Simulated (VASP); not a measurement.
# SnO2 in VASP: further runs, part 2 of 2

VASP 6.6.1.

**4. Single point, PBE**

This run uses another cell than the first one, of 13.65 Å³/atom, 0.940 times its volume.

Contents of INCAR:

```
PREC     = Accurate       # precision mode
ENCUT    = 520            # plane-wave cutoff, eV
EDIFF    = 1E-6           # SCF threshold, eV
ISMEAR   = -1             # smearing method
SIGMA    = 0.2585         # smearing width, eV
LREAL    = Auto         
LASPH    = T              # aspherical terms in the spheres
NELM     = 100            # most SCF steps
ALGO     = Normal         # electronic algorithm
ISIF     = 2              # what is computed and relaxed
LWAVE    = F              # write WAVECAR
LCHARG   = F              # write CHGCAR
GGA      = PE             # functional
NBANDS   = 107            # bands
ISYM     = 0
```

Contents of KPOINTS:

```
Automatic mesh
0
Gamma
  1 1 1
```

Contents of POSCAR:

```
SnO2
1.0
    6.8133110000     -0.0677660000     -0.0220850000
   -0.0677660000      6.5981650000     -0.0994380000
   -0.0220850000     -0.0994380000      6.3785550000
Sn O
7 14
Direct
    0.6746269108      0.7427186057      0.9669858750
    1.0585268500      0.1272026621      0.7163058630
    0.5528421595      1.0771762884      0.4704839536
    0.0917100822      0.6833387668      0.1588035625
    0.5060001337      0.2330266991     -0.0171161459
   -0.0599821633      0.2441077340      0.2320426615
    0.3326941307      0.6249569932      0.6424607177
    0.4874372028      0.3043888259      0.2943646118
    0.7076109647      1.1606866273      0.7253556558
    0.3624522927      0.8575288428      0.8799136657
    0.1624789930      0.4396562502      0.2916986507
    0.1027806715      0.2130396706      0.9749981226
    0.6821483162     -0.0070109219      1.1898903582
   -0.0412339785      0.8842242915     -0.0141391204
    0.9792153469      1.0201244630      0.4016273446
    1.0750442023      0.5640213361      0.7623282240
    0.8156994466      0.5766035094      0.1956938557
    0.6372247212      0.6210792765      0.6707332600
    0.3400991873      0.2365502550      0.6457536503
    0.3221156817     -0.1260956675      0.4606437075
    0.3785058854      0.6638020400      0.0647092405
```

Potentials or basis: VASP PAW PBE potentials, release 64 (Sn_d, O).

On the command line:

```console
> cat potpaw_PBE.64/Sn_d/POTCAR potpaw_PBE.64/O/POTCAR > POTCAR
> mpirun -np 1 vasp_gam > vasp.out
```

OUTCAR:

```text
PREC = Accurate
   ENCUT = 520
   EDIFF = 1E-6
   ISMEAR = -1
   LREAL = Auto
   LASPH = T
   NELM = 100
   ISIF = 2
   GGA = PE
   ISYM = 0

 ion  position               nearest neighbor table
   1  0.675  0.743  0.967-  18 2.04  17 2.09  14 2.13  13 2.15  21 2.17  10 2.34   4 3.12   7 3.18
                             5 3.45   5 3.54
   2  0.059  0.127  0.716-  12 1.75  19 2.09  15 2.17   9 2.41  14 2.48   6 3.31   6 3.46   5 3.53
                             3 3.74
   3  0.553  0.077  0.470-   8 1.96   9 1.99  20 2.05  13 2.07  19 2.11   6 3.24   5 3.32   5 3.42
                             7 3.52   2 3.74
   4  0.092  0.683  0.159-  11 1.91  14 1.98  17 2.01  21 2.05  16 2.63  20 2.74  15 2.79  10 2.82
                             6 3.11   1 3.12   7 3.52   7 3.70
   5  0.506  0.233  0.983-   8 2.03   9 2.20  19 2.42  13 2.42  10 2.71  12 2.75   3 3.32   6 3.35
                             3 3.42   1 3.45   2 3.53   1 3.54   7 3.64
   6  0.940  0.244  0.232-  15 1.88  12 1.99  11 2.00  17 2.39  13 2.40  14 2.81   4 3.11   3 3.24
                             2 3.31   5 3.35   2 3.46
   7  0.333  0.625  0.642-  16 1.96  20 2.04  18 2.08  10 2.13  19 2.57  21 2.71  11 2.75   1 3.18
                             4 3.52   3 3.52   5 3.64   4 3.70
   8  0.487  0.304  0.294-   3 1.96   5 2.03
   9  0.708  0.161  0.725-   3 1.99   5 2.20   2 2.41
[... 187 lines left out ...]
      6     -16.1040      2.00000
[... 95 lines left out ...]
    102      11.1414      0.00000
    103      11.4582      0.00000
 [bands above 103 left out]

------------------------ aborting loop because EDIFF is reached ----------------------------------------

  FORCE on cell =-STRESS in cart. coord.  units (eV):
  Direction    XX          YY          ZZ          XY          YZ          ZX
  --------------------------------------------------------------------------------------
  -------------------------------------------------------------------------------------
  Total       15.9810115     12.4520470     18.4262386     -2.5039016     -5.0676237      1.4243495
  in kB       89.3229188     69.5984219    102.9900649    -13.9950963    -28.3245486      7.9611391
  external PRESSURE =      87.3038019 kB  Pullay stress =       0.0000000 kB

 VOLUME and BASIS-vectors are now :
 -----------------------------------------------------------------------------
  energy-cutoff  :      520.00
  volume of cell :      286.65
      direct lattice vectors                 reciprocal lattice vectors
     6.813311000 -0.067766000 -0.022085000     0.146788317  0.001515595  0.000531865
    -0.067766000  6.598165000 -0.099438000     0.001515595  0.151608553  0.002368738
    -0.022085000 -0.099438000  6.378555000     0.000531865  0.002368738  0.156814089

 POSITION                                       TOTAL-FORCE (eV/Angst)
 -----------------------------------------------------------------------------------
      4.52476      4.75871      6.07922         1.168309      0.453970      0.478749
      0.37432      0.76411      4.55506        -1.668177     -2.422392     -6.656095
      3.75107      0.42497      2.98112        -1.329056     -1.068182      0.163488
      0.57504      4.48678      0.94296         0.253191      2.120266     -0.681378
      3.41004      1.40552      6.23503        -0.785785     -0.536785     -0.447013
      6.38297      1.52389      1.43506        -0.976821      1.824042     -1.715118
[... 13 lines left out ...]
      2.12528      5.69853      2.84423        -0.067677     -1.334151     -0.216540
      2.53247      4.34779      0.33838         0.968802      0.181048     -0.377660
 -----------------------------------------------------------------------------------
    total drift:                                0.026731     -0.014321      0.004645

  FREE ENERGIE OF THE ION-ELECTRON SYSTEM (eV)
  ---------------------------------------------------
  free  energy   TOTEN  =      -113.9430420498 eV

  energy  without entropy=     -113.2286499593  energy(sigma->0) =     -113.58584600
```

stdout:

```text
POSCAR found type information on POSCAR SnO
 POSCAR found :  2 types and      21 ions
 scaLAPACK will be used
 LDA part: xc-table for (Slater+PW92), standard interpolation
 POSCAR, INCAR and KPOINTS ok, starting setup
 FFT: planning ... GRIDC
 FFT: planning ... GRID_SOFT
 FFT: planning ... GRID
 WAVECAR not read
 entering main loop
```

Run time: 35 s. Hardware: 1 thread of AMD EPYC 9R45 (Zen 5), shared host; peak memory 0.28 GiB.

What came out:

| Property | Result |
| --- | --- |
| Free energy | -113.9430 eV |
| Pressure | 8.7 GPa |
| Largest force | 7.277 eV/Å |
| Band gap on the k mesh | 0.94 eV, direct |

Forces in eV/Å, atoms in the order of the input:
```
Sn   1.168  0.454  0.479
Sn  -1.668 -2.422 -6.656
Sn  -1.329 -1.068  0.163
Sn   0.253  2.120 -0.681
Sn  -0.786 -0.537 -0.447
Sn  -0.977  1.824 -1.715
Sn   0.121 -1.180 -1.079
O    0.873  1.261 -1.551
O    1.821 -0.412  1.225
O    0.836  1.002  0.202
O    0.614 -0.197  2.391
O    1.971  2.712  5.679
O   -1.387  0.307 -1.540
O   -0.661 -0.466 -1.901
O    0.502 -0.865  3.808
O    0.056 -0.607  0.169
O   -0.691 -1.698 -0.595
O   -1.275  0.308  0.707
O   -0.342  0.618  1.939
O   -0.068 -1.334 -0.217
O    0.969  0.181 -0.378
```

Stress tensor (GPa, compression positive):
```
 8.93 -1.40  0.80
-1.40  6.96 -2.83
 0.80 -2.83 10.30
```

Caveat: spin-orbit coupling is left out, which moves the levels of the heavy elements.

**5. Single point, PBE**

This run uses another cell than the first one, of 13.65 Å³/atom, 0.940 times its volume.

Contents of INCAR:

```
SYSTEM = SnO2
PREC = Accurate ; ENCUT = 520
EDIFF = 1E-6 ; ISMEAR = -1
SIGMA = 0.2585 ; LREAL = Auto
LASPH = .TRUE. ; NELM = 100
ALGO = Normal ; ISIF = 2
LWAVE = .FALSE. ; LCHARG = .FALSE.
GGA = PE ; ISYM = 0
NBANDS = 107
```

Contents of KPOINTS:

```
Automatic mesh
0
G
  1 1 1
  0 0 0
```

Contents of POSCAR:

```
SnO2
1.0
    6.8133110000     -0.0677660000     -0.0220850000
   -0.0677660000      6.5981650000     -0.0994380000
   -0.0220850000     -0.0994380000      6.3785550000
Sn O
7 14
Direct
    0.7285305501      0.7498970378      0.9583739356
    1.0573809516      0.2987200205      0.7580352258
    0.5720432709      1.0432363814      0.5640368257
    0.2185089631      0.6772679996      0.1446583036
    0.4682919681      0.2304627167     -0.0181443948
   -0.0742187426      0.1900933689      0.2614787179
    0.3318352230      0.6639018184      0.6284176667
    0.6939083483      0.3282210334      0.3322687676
    0.7392669286      1.1679539972      0.8172029119
    0.4408080521      0.7892927765      0.9200423828
    0.0437025756      0.4040578765      0.4712181487
    0.1760029928      0.2177861110      1.0238910288
    0.5833267902      0.0228367317      1.1987449526
   -0.0612896525      0.8954459331      0.0451775944
    0.9167512232      1.0098526151      0.4823871825
    1.0781840733      0.6146456167      0.8104746022
    0.8651404409      0.4786241171      0.0956052039
    0.6831295855      0.7043330844      0.6265104542
    0.3663486855      0.3166257514      0.6875738223
    0.3307182743     -0.1021780265      0.4618361893
    0.4306148128      0.5003655610      0.2447302687
```

On the command line:

```console
> cat potpaw_PBE.64/Sn_d/POTCAR potpaw_PBE.64/O/POTCAR > POTCAR
> mpirun -np 1 vasp_gam > vasp.out
```

Run time: 38 s. Hardware: 1 thread of AMD EPYC 9R45 (Zen 5), shared host; peak memory 0.28 GiB.

It converged, with:

* Free energy: -113.9795 eV
* Pressure: 5.9 GPa
* Largest force: 6.837 eV/Å
* Band gap on the k mesh: 0.38 eV, direct

Forces in eV/Å, atoms in the order of the input:
```
Sn  -2.044 -3.761 -1.719
Sn  -2.867 -0.457 -1.625
Sn   4.125  0.738 -2.871
Sn  -2.096  0.907 -1.122
Sn   2.212  0.734  3.443
Sn   2.902 -0.153 -3.397
Sn   1.000 -3.928  0.733
O   -2.799  0.534  1.181
O   -0.749  0.447  0.144
O   -2.110  0.166  0.145
O    1.101  0.551 -0.559
O   -0.879 -0.739  1.478
O   -0.414  0.340 -0.125
O    5.360  3.215  2.772
O   -0.421 -1.105  2.700
O    1.609 -0.093  0.843
O   -0.019  0.922 -0.961
O   -2.010  1.121  0.950
O    0.748 -0.157  0.238
O   -1.812  0.620 -1.322
O   -0.837  0.098 -0.925
```

Stress tensor (GPa, compression positive):
```
 7.66  3.62  0.54
 3.62  4.56 -2.78
 0.54 -2.78  5.62
```

Levels at points of the mesh, in eV from the valence-band top:
```csv
k point,band 87,band 88,band 89,band 90,band 91,band 92,band 93,band 94,band 95,band 96
"(0.00, 0.00, 0.00)",-0.67,-0.55,-0.46,-0.26,0.00,0.38,1.56,2.50,2.64,2.99
```

Caveat: spin-orbit coupling is left out, which moves the levels of the heavy elements.
